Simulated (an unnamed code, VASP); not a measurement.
# Ti2Re (Ti-Re-Ti stack, (111) layers) in two plane-wave programs, part 2 of 2

Wanted: the spread between two codes on one cell, functional and k mesh. The cell is taken from a series of runs on this material, whose earlier steps may have relaxed, scaled, displaced or heated it; both programs get it as it stands.

VASP 6.6.1 and the unnamed code.

So far: Starting point; VASP: zone-centre phonons, PBEsol.

### 3. The unnamed code: zone-centre phonons, PBEsol

Level of this step: the unnamed code beside VASP: Kohn-Sham DFT, plane waves, PBEsol (unnamed code).

The unnamed code runs on its PAW soft_1 files.

The same cell, functional, mesh and smearing now go to the unnamed code, which takes its cutoff from its data sets.

Input file input.yaml:

```yaml
crystal:
  lattice:
    - [2.7227676915, -2.8584e-06, 0.0]
    - [-1.3613813703, 2.3579874186, 0.0]
    - [0.0, 0.0, 32.7808944788]
  atoms:
    - { symbol: Ti, position: [0.0, 0.0, 0.165207] }
    - { symbol: Re, position: [0.3333333333, 0.6666666667, 0.2362725338] }
    - { symbol: Ti, position: [0.6666666667, 0.3333333333, 0.3073380676] }
  periodic: [true, true, false]
kpoints:
  mp_grid: { grid: [6, 6, 1] }
hamiltonian:
  xc: pbesol
  pseudopotentials: { kind: paw, paw: { folder: soft_1 }, xc_functional: pbe }
scf:
  occupations: { method: methfessel_paxton, width: 0.2 }
output:
  eigenvalues: true
phonons:
  method: dfpt
  qmesh: [2, 2, 1]
  temperatures: { t_max: 1000, t_step: 50 }
  qpath:
    path:
      - [0.0, 0.0, 0.0]
      - [0.5, 0.0, 0.0]
      - [0.33333333, 0.33333333, 0.0]
      - [0.0, 0.0, 0.0]
    npoints: 10
```

Started as:

```bash
$ dft run input.yaml --threads 8 --pin off --max-ram 20480MiB --backend cpu --events-out ev --progress --plain --runs-dir out
```

Numbers of over 12 decimals in the logs are rounded to 6 here.

The log of the run:

```text
Warning: crystal.symmetry: narrowed to the stabiliser of the run's FFT grids — unitary ops 12 → 6. A phonons.method: dfpt run fills in the rows of the dynamical matrix that it does not solve by its symmetry operations, which is exact only for operations that map its FFT grids onto themselves: filled in by any other, the frequencies could depend on the order in which like atoms are typed, or, by more than the grids' own error, on where the crystal sits among the grids' points. Excluded: 6 operations. The run can therefore solve more perturbations, solve them on more k-points, or both, and cost more. [rest of the remark cut]
Engine: dft, aarch64-unknown-linux-gnu
Pseudopotentials: kind: paw
Pseudopotential: Ti, paw, valence charge 12, recommended cutoff 420 eV (normal), soft_1/Ti.paw
Pseudopotential: Re, paw, valence charge 15, recommended cutoff 420 eV (normal), soft_1/Re.paw
Functional definition: PBEsol
  exchange = pbesol_x
  correlation = pbesol_c
Crystal: 3 atoms, lattice volume = 210.461 Å³
Basis set: ecut = 420 eV, 4159 PW (Γ), exchange–correlation on 40×40×450 points (8 copies of the dense FFT grid, shifted against one another)
Bands: 24, of which v1, the nominal top of the filled ones, is band 20 counted from 1 (19 counted from 0)
Symmetry: 12 space group operations
k-points: 7 of 36 (irreducible under 6 space group operations, time reversal used)
Non-local potential: Ti, projectors of the file, l = 0: 3, l = 1: 2, l = 2: 3, l = 3: 1
Non-local potential: Re, projectors of the file, l = 0: 3, l = 1: 2, l = 2: 2, l = 3: 1
PAW form: soft (Blöchl's): semilocal exchange-correlation on the pseudo side does not see the compensation charge
PAW frozen core: Ti, regenerated for the run's functional, and the local potential with it (the file was generated under x = pbe(κ = 0.804, μ = 0.219515), c = pbe(β = 0.066725))
PAW frozen core: Re, regenerated for the run's functional, and the local potential with it (the file was generated under x = pbe(κ = 0.804, μ = 0.219515), c = pbe(β = 0.066725))
PAW one-centre angular grid: Ti, 590 points (default); XC on 64 Gauss nodes
PAW one-centre angular grid: Re, 590 points (default); XC on 64 Gauss nodes
Initial density: superposition of atomic densities (neutral atoms: chi_scale 0, normalization atom)
Initial wavefunctions: pseudopotential atomic-orbital guess
Functional: x = pbesol(κ = 0.804, μ = 0.123457), c = pbesol(β = 0.046)
SCF iter   1: F=—  HF=-15686.148548 eV  |F-HF|=—  |Δ(HF+E_count)|=         —  Δρ=3.06e-2  dr2=1.41e1  ethr=3.10e-3  ⟨swp⟩=13.3  Hψ=2784  notcnv=0
automatic band count: the SCF goes on with 28 bands, as 24 were too few: they end inside the smearing window of the response
preconditioner: auto → LDOS  [metal: Δε(μ)=0.088 eV  Ē_g=4.826 eV  σ=0.200 eV  W_gap=0.34  n_scr=20 (ndim 8)  ℏωp=9.9 eV  f_vac=0.704  D(μ)=6.34/eV (n_scr^D=24)  β→1.0]
SCF iter   2: F=—  HF=-15684.999629 eV  |F-HF|=—  |Δ(HF+E_count)|=    1.15e0  S|Δr|=    0.00e0  Δρ=2.53e-2  dr2=1.21e1  ethr=3.10e-3  ⟨swp⟩=4.4  Hψ=582  notcnv=1  defer=9
SCF iter   3: F=—  HF=-15684.096311 eV  |F-HF|=—  |Δ(HF+E_count)|=   9.03e-1  S|Δr|=    0.00e0  Δρ=7.01e-3  dr2=5.06e-1  ethr=3.10e-3  ⟨swp⟩=4.4  Hψ=527  notcnv=0  defer=10
SCF iter   4: F=—  HF=-15684.056019 eV  |F-HF|=—  |Δ(HF+E_count)|=   4.03e-2  S|Δr|=    0.00e0  Δρ=3.05e-3  dr2=5.92e-2  ethr=1.30e-3  ⟨swp⟩=2.7  Hψ=336  notcnv=0  defer=8
SCF iter   5: F=—  HF=-15684.050483 eV  |F-HF|=—  |Δ(HF+E_count)|=   5.54e-3  S|Δr|=    0.00e0  Δρ=1.58e-3  dr2=2.40e-2  ethr=1.52e-4  ⟨swp⟩=2.7  Hψ=305  notcnv=0  defer=8
SCF iter   6: F=—  HF=-15684.050824 eV  |F-HF|=—  |Δ(HF+E_count)|=   3.40e-4  S|Δr|=    0.00e0  Δρ=3.56e-4  dr2=2.64e-4  ethr=6.16e-5  ⟨swp⟩=2.6  Hψ=277  notcnv=0  defer=8
SCF iter   7: F=—  HF=-15684.051185 eV  |F-HF|=—  |Δ(HF+E_count)|=   3.61e-4  S|Δr|=    0.00e0  Δρ=2.27e-4  dr2=2.71e-4  ethr=6.78e-7  ⟨swp⟩=3.7  Hψ=423  notcnv=0  defer=8
SCF iter   8: F=—  HF=-15684.051164 eV  |F-HF|=—  |Δ(HF+E_count)|=   2.11e-5  S|Δr|=    0.00e0  Δρ=7.31e-5  dr2=4.39e-5  ethr=6.78e-7  ⟨swp⟩=3.1  Hψ=320  notcnv=0  defer=8
SCF iter   9: F=—  HF=-15684.051155 eV  |F-HF|=—  |Δ(HF+E_count)|=   8.94e-6  S|Δr|=    0.00e0  Δρ=4.18e-5  dr2=1.17e-5  ethr=1.13e-7  ⟨swp⟩=2.7  Hψ=265  notcnv=0  defer=8
SCF iter  10: F=—  HF=-15684.051158 eV  |F-HF|=—  |Δ(HF+E_count)|=   3.46e-6  S|Δr|=    0.00e0  Δρ=1.42e-5  dr2=2.36e-6  ethr=3.00e-8  ⟨swp⟩=2.6  Hψ=292  notcnv=0  defer=8
SCF iter  11: F=—  HF=-15684.051140 eV  |F-HF|=—  |Δ(HF+E_count)|=   1.87e-5  S|Δr|=    0.00e0  Δρ=6.90e-6  dr2=3.26e-7  ethr=6.06e-9  ⟨swp⟩=2.1  Hψ=265  notcnv=0  defer=8
SCF iter  12: F=—  HF=-15684.051140 eV  |F-HF|=—  |Δ(HF+E_count)|=  5.38e-10  S|Δr|=    0.00e0  Δρ=1.76e-6  dr2=2.44e-8  ethr=8.35e-10  ⟨swp⟩=2.9  Hψ=319  notcnv=0  defer=8
SCF iter  13: F=—  HF=-15684.051140 eV  |F-HF|=—  |Δ(HF+E_count)|=   1.87e-8  S|Δr|=    0.00e0  Δρ=4.22e-7  dr2=3.30e-10  ethr=6.26e-11  ⟨swp⟩=2.7  Hψ=321  notcnv=0  defer=8
SCF iter  14: F=—  HF=-15684.051140 eV  |F-HF|=—  |Δ(HF+E_count)|=   2.40e-9  S|Δr|=    0.00e0  Δρ=1.43e-7  dr2=6.29e-11  ethr=1.00e-12  ⟨swp⟩=4.9  Hψ=504  notcnv=0  defer=8
SCF iter  15: F=-15684.051140 eV  HF=-15684.051140 eV  |F-HF|=0.00e0  |Δ(HF+E_count)|=  3.35e-10  S|Δr|=    0.00e0  Δρ=3.93e-8  dr2=3.93e-12  ethr=1.00e-12  ⟨swp⟩=20.6  Hψ=1891  notcnv=0
SCF 1 converged in 15 iterations: F = -15684.051140 eV  dr2 = 3.93e-12
  greatest PAW one-centre occupation: 0.999 electrons in one spin orbital (limit 2), on the Re atom at site 1 (counted from 0), in its partial waves of l = 0
phonons: the bands overlap, so this run is a metal and interpolates without the dipole-dipole term. If the crystal is really an insulator or semiconductor, its LO-TO splitting is missing
NSCF: frozen V_eff on 7 k-points
WARN: eigensolver did not converge (k=3): 1 band(s) unlocked after 2 eigensolves, warm-restarted (20 sweeps on the last) at ethr=1.64e-12 eV (storage-precision floor; scheduled 1.00e-12 eV) (lowest unlocked band 27, counted from 0; max residual 7.05e-6 eV among the unlocked bands, 7.05e-6 eV over every band; other slots of this pass that fall short are told together in one closing line; warning suppressed until the next SCF loop or pass starts)
WARN: eigensolver did not converge in 3 slots of this pass, the one above among them; of largest residual over every band (k=5): 1 band(s) unlocked (lowest unlocked band 27, counted from 0; max residual 5.65e-5 eV among the unlocked bands, 5.65e-5 eV over every band); of lowest unlocked band (k=3): band 27
NSCF: frozen V_eff on 20 k-points
DFPT response loops at q = (0, 0, 0) (fractional): preconditioner auto → none (partly filled bands, converged f_vac=0.717); β = 0.50; Broyden in place of MSR1
NSCF: frozen V_eff on 40 k-points
DFPT response loops at q = (0, -0.5, 0) (fractional): mixed as the last ones told, above
SCF converged after 15 iterations
Stability not checked: this state was not tested for a lower state beside it, because cold or Methfessel-Paxton smearing, or corrected tetrahedra, fill the levels in a way that the test cannot read (fill_not_monotonic; see scf.lower_state_search)
Free energy (F): -15684.051140 eV
Harris-Foulkes:  -15684.051140 eV  (|F-HF|=0.00e0)
Internal energy: -15684.028191 eV  (E = F + TS)
E sigma→0 (E₀):  -15684.045403 eV
Entropy (-TS):   -0.022949 eV (-7.650 meV/atom)
Fermi energy:    -4.465751 eV
--- Per-component energies (eV) ---
  E_band       = -1234.805735
  E_kinetic    = 1089.213169
  E_local      = -131781.290058  (includes V_loc(G=0)·N_el)
  E_nonlocal   = 209.186959
  E_hartree    = 65165.546994
  E_xc         = -583.849137
  E_vxc        = -578.838060  (∫ρ·V_xc dr)
  E_paw        = -10612.442836  (= ΣΔE_a)
  E_vpaw       = -504.171618  (= ΣTr[D̂ρ^β])
  E_aug_tail   = -0.000110  (compensation charges beyond the density's cutoff)
  E_ewald      = 60829.094732
  E_core_change = 0.512096  (= ΣΔE_core)
  E_smearing   = -0.022949  (= −TS)
  E_closure    = -0.000000  (closes the sum)
  Σ components = -15684.051140   (vs F -15684.051140, Δ=0.00e0)
--- Band table (eV; the first three rows and the last of 7) ---
  k-point 0: bands = [... 16 lower, -5.6092, -5.6092, -4.9162, -4.7187, -4.3926, -3.7988, -3.7988, -3.4038, ... 4 higher]
  k-point 1: bands = [... 16 lower, -5.9124, -5.6149, -4.6045, -4.4521, -4.3925, -4.0687, -3.8013, -3.6413, ... 4 higher]
  k-point 2: bands = [... 16 lower, -5.8504, -5.3157, -4.6596, -4.4174, -4.1255, -3.7896, -2.4730, -2.3700, ... 4 higher]
  k-point 6: bands = [... 16 lower, -6.8720, -4.6646, -4.3638, -4.3638, -4.3149, -4.2328, -2.9645, -2.9645, ... 4 higher]
--- Phonons (Γ-DFPT): 6 representative perturbations + reference (Σ response iterations 41) ---
  ASR residual: 1.070e-4 → 0.000e0 eV/Å²; symmetrization residual: 3.401e-5 eV/Å²
  The last average, over the group as it would stand without the narrowing to the FFT grids, took up to 7.411e-6 eV/Å² of the zone centre's force constants
  ASR residual per site (eV/Å²): 2.40e-5 1.07e-4 1.01e-5
  Γ frequencies (cm⁻¹): -107.88 -107.88 -90.34 -90.34 0.00 0.00 0.00 172.51 240.66
--- Phonons (arbitrary-q DFPT): 2 irreducible q on the 2×2×1 mesh ---
  q = [0.0000, 0.0000, 0.0000] (star 1, of the zone-centre solve; hermiticity 4.69e-6, symmetrization 1.26e-6, taken by the last average 5.50e-7): -107.88 -107.88 -90.34 -90.34 -0.00 0.00 0.00 172.51 240.66
  q = [0.0000, -0.5000, 0.0000] (star 3, 9 solved perturbations in 159 linear systems a pass and spin channel, the states on 20 of 36 k-point pairs; hermiticity 1.72e-6, symmetrization 8.06e-7, taken by the last average 3.63e-7): -71.84 -60.52 92.64 92.99 104.49 122.33 181.41 225.31 252.73
  sum rule: each row above includes the acoustic sum rule's correction from the zone centre's row sums; it moved no ω² by more than (0.40 cm⁻¹)²
  mesh force constants: q→R imaginary residual 1.35e-17; ASR residual 1.070e-4 → 0.000e0 eV/Å²; symmetrization residual 5.329e-15 eV/Å²
  interpolated dispersion: 31 rows × 9 modes
  density of states and harmonic sums: on the 26×26×1 q-mesh, interpolated from the force constants of a 2×2×1 supercell (no non-analytic term)
  largest difference from the sums on the solved wave vectors: F 2.20e-1 eV, S 2.99e-4 and C_V 8.07e-5 eV/K
  zero-point energy: 0.058170 eV/cell   skipped modes (ω ≤ 0): 172, of them read as no rigid motion or as one in doubt: 169 (2.331e0 modes/cell left out, lowest -107.88 cm⁻¹)   left out of the sums: 2.60e-1 of the cell's modes: C_V's classical limit lies that fraction below 3 k_B per atom; for a crystal, a wire or a layer, F and S can be off by more, and a phonons.interpolated_qmesh denser along its periods is the remedy for the sampling
```

Elapsed: 28 s, on 8 threads of Arm Neoverse V2, shared host; peak memory 1.1 GiB.

In the SCF lines HF is the Harris–Foulkes energy and dr2 the Hartree energy of the density residual, in eV; the loop may stop once dr2 is under the threshold and the program's other checks hold. Hψ counts applications of the Hamiltonian.

### 4. Differences

Known differences besides the potentials themselves: the unnamed code cuts the interaction across the vacuum, VASP repeats the sheet without a dipole correction; VASP's run holds the zone centre alone; the data sets hold 39 valence electrons in the unnamed code (on its PAW soft_1 files) and 31 in VASP; the cutoff is 420 eV in the unnamed code and 600 eV in VASP; the unnamed code makes its cores anew for this functional, VASP keeps those of its PBE data sets. Total energies have different zeros and are not compared.

The two programs side by side:

```
                                                   quantity  unnamed  VASP  difference
optical mode 1 to 2 (imaginary, printed as negative) (cm⁻¹)  -107.9  -95.2       -12.7
optical mode 3 to 4 (imaginary, printed as negative) (cm⁻¹)   -90.3  -85.2        -5.2
                                      optical mode 5 (cm⁻¹)   172.5  220.0    -21.59 %
                                      optical mode 6 (cm⁻¹)   240.7  252.7     -4.77 %
```

Modes are paired by rising frequency, not by their patterns, so a pair may set unlike modes beside each other; they are those without the splitting of longitudinal modes. Where the cell holds vacuum, a pressure given here is an average over it and none of the material.

### 5. What the set-up changes

Further runs change the set-up of one program: the unnamed code's method, potentials or start, or VASP's data sets, cutoff or form of LDA. The table gives the unnamed code less VASP for each quantity, since a change that brings one quantity closer may part another.

```
                                                              run  optical mode 1 to 2 (imaginary, printed as negative) (cm⁻¹)  optical mode 3 to 4 (imaginary, printed as negative) (cm⁻¹)  optical mode 5 (%)  optical mode 6 (%)
                                                         as above                                                          -13                                                         -5.2                 -22                -4.8
VASP with the data sets Ti_sv and Re_sv_GW and a cutoff of 500 eV                                                         0.91                                                         0.90                 -13                -3.4
```

### 6. Results

```json
{"r.m.s. difference of the optical zone-centre modes, each program's sorted by frequency (zone-centre phonons, PBEsol)": "22 cm⁻¹", "difference in optical mode 5 (zone-centre phonons, PBEsol)": "-21.6 %"}
```

What this shows: The r.m.s. difference of the optical zone-centre modes, each program's sorted by frequency is 22 cm⁻¹ (zone-centre phonons, PBEsol). The data sets hold unlike numbers of valence electrons (39 in the unnamed code and 31 in VASP), so part of the differences may come from the potentials. Among the rows given in per cent, the largest difference of the zone-centre phonons, PBEsol pair is in optical mode 5, -21.6 %. Zone-centre phonons, PBEsol, VASP with the data sets Ti_sv and Re_sv_GW and a cutoff of 500 eV: the difference in optical mode 1 to 2 (imaginary, printed as negative) goes from -13 to 0.91 cm⁻¹; the difference in optical mode 3 to 4 (imaginary, printed as negative) goes from -5.2 to 0.90 cm⁻¹; the difference in optical mode 5 goes from -22 to -13 %; the difference in optical mode 6 goes from -4.8 to -3.4 %. Such differences can come from data sets, numerical settings and the points named under the comparisons, not from the functional's error against experiment.

[Lines on the potential files, build, host, timing and source positions are cut from VASP's logs without a mark.]

[Logs are printed without paths, hosts, clocks, repeated set-up lines and the standing remarks that a program may print on its own settings, such as how far it seeks lower states.]

[Hosts, paths, dates, database ids (printed as entryN), source tags and the programs' standing remarks are cut or masked in the printed files.]

[VASP runs that did not converge can be left out without a line of their own.]
